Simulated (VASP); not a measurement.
Calculation: PBE GGA, VASP's PBE PAW potentials (set 64) (plane waves; VASP).

A VASP calculation is set up with these files.

File POSCAR:
```
Al31Si
1.0
  8.0715331279   0.0000000000   0.0000000000
  0.0000000000   8.0715331279   0.0000000000
  0.0000000000   0.0000000000   8.0715331279
Al Si
31 1
Cartesian
  4.0357665640   0.0000000000   0.0000000000
  6.0536498459   2.0178832820   0.0000000000
  6.0536498459   0.0000000000   2.0178832820
  0.0000000000   0.0000000000   0.0000000000
  2.0178832820   2.0178832820   0.0000000000
  4.0357665640   4.0357665640   0.0000000000
  6.0536498459   6.0536498459   0.0000000000
  2.0178832820   0.0000000000   2.0178832820
  4.0660025270   2.0647385318   2.0012397807
  6.0515028181   4.0037710066   2.0579988016
  4.0357665640   0.0000000000   4.0357665640
  6.0631742550   1.9720531169   4.0681172687
  6.0536498459   0.0000000000   6.0536498459
  0.0000000000   4.0357665640   0.0000000000
  2.0178832820   6.0536498459   0.0000000000
  0.0000000000   2.0178832820   2.0178832820
  2.0381993309   3.9897991828   2.0357940140
  4.0276950308   6.0937976517   2.0622444280
  0.0000000000   0.0000000000   4.0357665640
  2.0265843947   2.0010783500   4.0333047463
  6.0898264574   6.0373130629   4.0547750245
  2.0178832820   0.0000000000   6.0536498459
  4.0454846898   2.0617278499   6.1000369468
  6.0875583566   4.0781743990   6.0620361688
  0.0000000000   6.0536498459   2.0178832820
  0.0000000000   4.0357665640   4.0357665640
  2.0164142629   6.0360700468   3.9996383817
  0.0000000000   2.0178832820   6.0536498459
  2.0005940580   3.9964743407   6.0257546274
  4.0521759908   6.0230748784   6.0159638578
  0.0000000000   6.0536498459   6.0536498459
  4.0301003477   4.0586897180   4.0486810170
```

### INCAR
```
SYSTEM = Al31Si
PREC = Normal
ENCUT = 400
EDIFF = 1E-5
NELM = 100
ALGO = Fast
LREAL = Auto
LASPH = .TRUE.
ISMEAR = 1
SIGMA = 0.1
GGA = PE
LWAVE = .FALSE.
LCHARG = .FALSE.
NELMIN = 4
ISYM = 0
IBRION = 2
ISIF = 2
NSW = 60
EDIFFG = -0.03
```

### KPOINTS
```
kpoints
0
Gamma
3 3 3
```

POTCAR, in this order: Al Si (PBE.64 set). Program: vasp_std.

The run wrote:

### OSZICAR
```
       N       E                     dE             d eps       ncg     rms          rms(c)
DAV:   1     0.114151529076E+03    0.11415E+03   -0.28875E+04  1820   0.966E+02
DAV:   2    -0.109486206972E+03   -0.22364E+03   -0.21066E+03  2183   0.137E+02
DAV:   3    -0.122344817803E+03   -0.12859E+02   -0.12283E+02  2198   0.275E+01
DAV:   4    -0.122613007106E+03   -0.26819E+00   -0.26591E+00  2199   0.419E+00
DAV:   5    -0.122616932651E+03   -0.39255E-02   -0.39218E-02  2159   0.543E-01    0.760E+00
RMM:   6    -0.122177510696E+03    0.43942E+00   -0.14266E-01  1820   0.875E-01    0.443E+00
RMM:   7    -0.121887776967E+03    0.28973E+00   -0.13523E-01  1820   0.109E+00    0.530E-01
RMM:   8    -0.121881502991E+03    0.62740E-02   -0.11145E-02  1830   0.321E-01    0.412E-01
RMM:   9    -0.121880673290E+03    0.82970E-03   -0.29408E-03  1820   0.151E-01    0.665E-02
RMM:  10    -0.121880492202E+03    0.18109E-03   -0.11386E-03  1831   0.839E-02    0.628E-02
RMM:  11    -0.121880518572E+03   -0.26369E-04   -0.19638E-04  1880   0.448E-02    0.160E-02
RMM:  12    -0.121880511139E+03    0.74323E-05   -0.50594E-05  1525   0.220E-02
   1 F= -.12188051E+03 E0= -.12188716E+03  d E =-.121881E+03
       N       E                     dE             d eps       ncg     rms          rms(c)
DAV:   1    -0.121915768458E+03   -0.35250E-01   -0.31949E-01  2104   0.178E+00    0.186E-01
RMM:   2    -0.121915700982E+03    0.67476E-04   -0.15390E-02  1820   0.435E-01    0.536E-02
RMM:   3    -0.121915691101E+03    0.98810E-05   -0.19325E-03  1832   0.154E-01    0.487E-02
RMM:   4    -0.121915707387E+03   -0.16285E-04   -0.31996E-04  1857   0.616E-02    0.381E-02
RMM:   5    -0.121915711475E+03   -0.40887E-05   -0.70242E-05  1775   0.290E-02
   2 F= -.12191571E+03 E0= -.12192259E+03  d E =-.352003E-01
       N       E                     dE             d eps       ncg     rms          rms(c)
DAV:   1    -0.121940652177E+03   -0.24945E-01   -0.13883E+00  1862   0.370E+00    0.385E-01
RMM:   2    -0.121940108974E+03    0.54320E-03   -0.65607E-02  1820   0.908E-01    0.110E-01
RMM:   3    -0.121940060359E+03    0.48615E-04   -0.80556E-03  1824   0.321E-01    0.104E-01
RMM:   4    -0.121940131173E+03   -0.70814E-04   -0.13074E-03  1856   0.128E-01    0.816E-02
RMM:   5    -0.121940152089E+03   -0.20915E-04   -0.30453E-04  1849   0.610E-02    0.697E-03
RMM:   6    -0.121940157290E+03   -0.52018E-05   -0.80939E-05  1796   0.308E-02
   3 F= -.12194016E+03 E0= -.12194713E+03  d E =-.596462E-01
       N       E                     dE             d eps       ncg     rms          rms(c)
DAV:   1    -0.121940804867E+03   -0.65278E-03   -0.26875E-02  2072   0.516E-01    0.659E-02
RMM:   2    -0.121940790100E+03    0.14767E-04   -0.12311E-03  1820   0.125E-01    0.170E-02
RMM:   3    -0.121940787385E+03    0.27153E-05   -0.15076E-04  1833   0.423E-02    0.754E-03
RMM:   4    -0.121940788425E+03   -0.10402E-05   -0.19522E-05  1137   0.166E-02
   4 F= -.12194079E+03 E0= -.12194778E+03  d E =-.602773E-01
       N       E                     dE             d eps       ncg     rms          rms(c)
DAV:   1    -0.121946710510E+03   -0.59231E-02   -0.63178E-02  2007   0.834E-01    0.782E-02
RMM:   2    -0.121946748087E+03   -0.37578E-04   -0.22008E-03  1820   0.171E-01    0.245E-02
RMM:   3    -0.121946751723E+03   -0.36353E-05   -0.28482E-04  1827   0.630E-02    0.197E-02
RMM:   4    -0.121946754553E+03   -0.28302E-05   -0.48595E-05  1541   0.251E-02
   5 F= -.12194675E+03 E0= -.12195380E+03  d E =-.596613E-02
       N       E                     dE             d eps       ncg     rms          rms(c)
DAV:   1    -0.121950442103E+03   -0.36904E-02   -0.19128E-01  1890   0.145E+00    0.134E-01
RMM:   2    -0.121950565060E+03   -0.12296E-03   -0.67349E-03  1820   0.298E-01    0.421E-02
RMM:   3    -0.121950581897E+03   -0.16838E-04   -0.88566E-04  1828   0.111E-01    0.373E-02
RMM:   4    -0.121950591725E+03   -0.98273E-05   -0.15558E-04  1864   0.443E-02    0.285E-02
RMM:   5    -0.121950594082E+03   -0.23574E-05   -0.33525E-05  1362   0.214E-02
   6 F= -.12195059E+03 E0= -.12195769E+03  d E =-.980566E-02
       N       E                     dE             d eps       ncg     rms          rms(c)
DAV:   1    -0.121952673204E+03   -0.20815E-02   -0.35781E-02  1988   0.644E-01    0.533E-02
RMM:   2    -0.121952692826E+03   -0.19622E-04   -0.96522E-04  1820   0.116E-01    0.192E-02
RMM:   3    -0.121952696178E+03   -0.33519E-05   -0.13896E-04  1831   0.445E-02    0.146E-02
RMM:   4    -0.121952697948E+03   -0.17701E-05   -0.22033E-05  1173   0.180E-02
   7 F= -.12195270E+03 E0= -.12195982E+03  d E =-.210387E-02
       N       E                     dE             d eps       ncg     rms          rms(c)
DAV:   1    -0.121953272043E+03   -0.57587E-03   -0.27225E-02  1886   0.562E-01    0.443E-02
RMM:   2    -0.121953290709E+03   -0.18666E-04   -0.75739E-04  1820   0.102E-01    0.165E-02
RMM:   3    -0.121953294695E+03   -0.39864E-05   -0.11205E-04  1836   0.400E-02    0.146E-02
RMM:   4    -0.121953296124E+03   -0.14283E-05   -0.17601E-05  1149   0.161E-02
   8 F= -.12195330E+03 E0= -.12196043E+03  d E =-.270204E-02
       N       E                     dE             d eps       ncg     rms          rms(c)
DAV:   1    -0.121953761857E+03   -0.46716E-03   -0.78797E-03  2056   0.301E-01    0.305E-02
RMM:   2    -0.121953766159E+03   -0.43018E-05   -0.25528E-04  1820   0.584E-02    0.892E-03
RMM:   3    -0.121953767122E+03   -0.96349E-06   -0.30991E-05  1285   0.218E-02    0.798E-03
RMM:   4    -0.121953767465E+03   -0.34282E-06   -0.66454E-06  1020   0.102E-02
   9 F= -.12195377E+03 E0= -.12196089E+03  d E =-.471342E-03
```

### OUTCAR
```
------------------------ aborting loop because EDIFF is reached ----------------------------------------
  FORCE on cell =-STRESS in cart. coord.  units (eV):
  Direction    XX          YY          ZZ          XY          YZ          ZX
  --------------------------------------------------------------------------------------
  Total        0.5275463      0.5044739      0.5122141     -0.0179985     -0.0079880      0.0302174
  in kB        1.6073227      1.5370260      1.5606086     -0.0548377     -0.0243379      0.0920660
  external PRESSURE =       1.5683191 kB  Pullay stress =       0.0000000 kB
  volume of cell :      525.86
      direct lattice vectors                 reciprocal lattice vectors
     8.071533128  0.000000000  0.000000000     0.123892200  0.000000000  0.000000000
     0.000000000  8.071533128  0.000000000     0.000000000  0.123892200  0.000000000
     0.000000000  0.000000000  8.071533128     0.000000000  0.000000000  0.123892200
 POSITION                                       TOTAL-FORCE (eV/Angst)
 -----------------------------------------------------------------------------------
      4.04003      0.00006      0.00225        -0.001469     -0.003875      0.000379
      6.05654      2.01990      0.00473         0.005180     -0.008421     -0.003524
      6.05718      8.07144      2.02188         0.002770     -0.003551      0.001526
      0.00343      8.06932      0.00213         0.000458     -0.000306      0.001336
      2.02221      2.01914      0.00228        -0.001108     -0.009525      0.000348
      4.04050      4.03557      0.00394        -0.001391      0.000791      0.000182
      6.05516      6.05203      0.00443         0.004612      0.000528     -0.003183
      2.02207      8.06907      2.01825        -0.001999      0.003607      0.008693
      4.03863      2.02079      2.02704         0.006454      0.009386      0.001889
      6.04877      4.03644      2.03057         0.004932     -0.010096     -0.002449
      4.04039      8.07016      4.03929        -0.002194      0.000220     -0.001264
      6.04957      2.02450      4.04178         0.003195     -0.005561     -0.007960
      6.05527      8.06893      6.05853         0.005531      0.003487     -0.006470
      0.00382      4.03239      0.00464        -0.000035      0.005764     -0.002271
      2.02402      6.05197      0.00136        -0.004719     -0.002957      0.003014
      0.00355      2.01535      2.02244        -0.000496      0.005424     -0.001245
      2.03047      4.03353      2.02692        -0.005333      0.004759      0.001093
      4.03886      6.04692      2.02998         0.000504     -0.000483     -0.006544
      0.00457      8.06889      4.03813        -0.000248      0.002953      0.001944
      2.03109      2.02336      4.03720        -0.005162     -0.003085      0.004615
      6.05339      6.04726      4.03947        -0.004845     -0.004905      0.000463
      2.02459      8.07013      6.05475        -0.004944     -0.001440      0.003491
      4.04028      2.02619      6.05104        -0.000990     -0.005030     -0.000794
      6.05344      4.03639      6.05136        -0.003897     -0.007159     -0.000196
      0.00438      6.04983      2.01948        -0.002254      0.001795      0.002774
      0.00494      4.03130      4.03866        -0.001542      0.004701     -0.000854
      2.02617      6.04523      4.03666         0.005578     -0.000160      0.003243
      0.00454      2.01183      6.05603        -0.002088      0.014993     -0.000485
      2.02686      4.03511      6.05007         0.004051     -0.007059     -0.004465
      4.03828      6.04397      6.04725         0.004438      0.002418      0.004110
      0.00419      6.04982      6.05619         0.000954      0.008340      0.003231
      4.04153      4.03410      4.04028        -0.003944      0.004445     -0.000630
 -----------------------------------------------------------------------------------
    total drift:                               -0.007797      0.005930     -0.002480
  FREE ENERGIE OF THE ION-ELECTRON SYSTEM (eV)
  ---------------------------------------------------
  free  energy   TOTEN  =      -121.9537674652 eV

  energy  without entropy=     -121.9751358884  energy(sigma->0) =     -121.96089027

 reached required accuracy - stopping structural energy minimisation
```
(Selected blocks of OUTCAR.)

File CONTCAR:
```
Al31Si
   1.00000000000000
     8.0715331279000004    0.0000000000000000    0.0000000000000000
     0.0000000000000000    8.0715331279000004    0.0000000000000000
     0.0000000000000000    0.0000000000000000    8.0715331279000004
  Al              Si
    31     1
Direct
     0.5005284372879698    0.0000071641746194    0.0002785066432279
     0.7503583277566830    0.2502496862764103    0.0005861456542419
     0.7504377572735760    0.9999888674220190    0.2504951294257473
     0.0004251384263512    0.9997252242179385    0.0002636799802332
     0.2505358137991180    0.2501554864603409    0.0002829980395793
     0.5005867194304322    0.4999759648047694    0.0004884427596068
     0.7501870456487946    0.7497995757625692    0.0005490763908953
     0.2505185074892152    0.9996952910304594    0.2500451159026743
     0.5003545845098055    0.2503603338223557    0.2511343280064938
     0.7493957755391255    0.5000832114239699    0.2515718585803152
     0.5005724479795417    0.9998303656843258    0.5004370578288769
     0.7494944883747939    0.2508192607192936    0.5007446292034456
     0.7502011433504873    0.9996776763792804    0.7506051928171635
     0.0004726920437639    0.4995816524889015    0.0005750369033688
     0.2507608794018419    0.7497915748319977    0.0001685254953714
     0.0004392689037115    0.2496860244725894    0.2505640395656210
     0.2515595370836956    0.4997224875972658    0.2511195527667855
     0.5003834190448728    0.7491664582152052    0.2514986948248722
     0.0005666528454619    0.9996729835259875    0.5002930971932021
     0.2516363894451105    0.2506790148031975    0.5001771001803714
     0.7499680715267592    0.7492088199521358    0.5004593054690940
     0.2508306958688880    0.9998257209544016    0.7501364288020503
     0.5005597206352914    0.2510297488251826    0.7496770380265350
     0.7499745910026133    0.5000778414399009    0.7497164314948489
     0.0005429356348390    0.7495265596701099    0.2501978228001549
     0.0006121409583029    0.4994471772766896    0.5003583908450606
     0.2510266659594609    0.7489567863242383    0.5001101014634236
     0.0005623797690736    0.2492496729047771    0.7502946784394120
     0.2511124323331362    0.4999186384769505    0.7495568956847384
     0.5003112324501258    0.7488003943444589    0.7492067619566635
     0.0005184905789834    0.7495253166651763    0.7503142368417832
     0.5007146176481730    0.4997930190524684    0.5005597000141456
```

**OUTCAR**
```
 val. band max:        7.8347586914   @ k =   0.3333   0.3333   0.3333

 cond. band min:       8.0259295858   @ k =   0.0000   0.0000   0.3333


 Fermi energy:         7.9214535350

 k-point     1 :       0.0000    0.0000    0.0000
  band No.  band energies     occupation
      1      -3.2463      2.00000
      2      -1.5023      2.00000
      3      -0.8726      2.00000
      4      -0.8717      2.00000
      5      -0.8713      2.00000
      6      -0.8338      2.00000
      7      -0.8336      2.00000
      8       0.6897      2.00000
      9       1.2535      2.00000
     10       1.2543      2.00000
     11       1.2550      2.00000
     12       1.3729      2.00000
     13       1.3743      2.00000
     14       1.3746      2.00000
     15       1.3798      2.00000
     16       1.3799      2.00000
     17       1.3903      2.00000
     18       1.3913      2.00000
     19       1.3921      2.00000
     20       3.3432      2.00000
     21       3.3642      2.00000
     22       3.3643      2.00000
     23       3.3643      2.00000
     24       3.4566      2.00000
     25       3.6762      2.00000
     26       3.6762      2.00000
     27       3.6762      2.00000
     28       5.0441      2.00000
     29       5.0442      2.00000
     30       5.0444      2.00000
     31       6.1735      2.00000
     32       6.4552      2.00000
     33       6.4552      2.00000
     34       6.8894      2.00000
     35       6.8903      2.00000
     36       6.8909      2.00000
     37       7.1904      2.00000
     38       7.1912      2.00000
     39       7.1922      2.00000
     40       7.2220      2.00000
     41       7.2232      2.00000
     42       7.2240      2.00000
     43       7.2248      2.00000
     44       7.2258      2.00000
     45       7.2268      2.00000
     46       8.1441     -0.00719
     47       8.1454     -0.00685
     48       8.1461     -0.00666
     49       8.1934     -0.00082
     50       8.1937     -0.00081
     51       8.2548     -0.00003
...
```

The cell is a supercell with a defect, built from Al (fcc): Si_Al. The run is not spin-polarised, so no state with unpaired spins was tried. The cell is a metal: the space between the printed valence band maximum and conduction band minimum comes from the coarse 3×3×3 k-mesh and is no band gap.
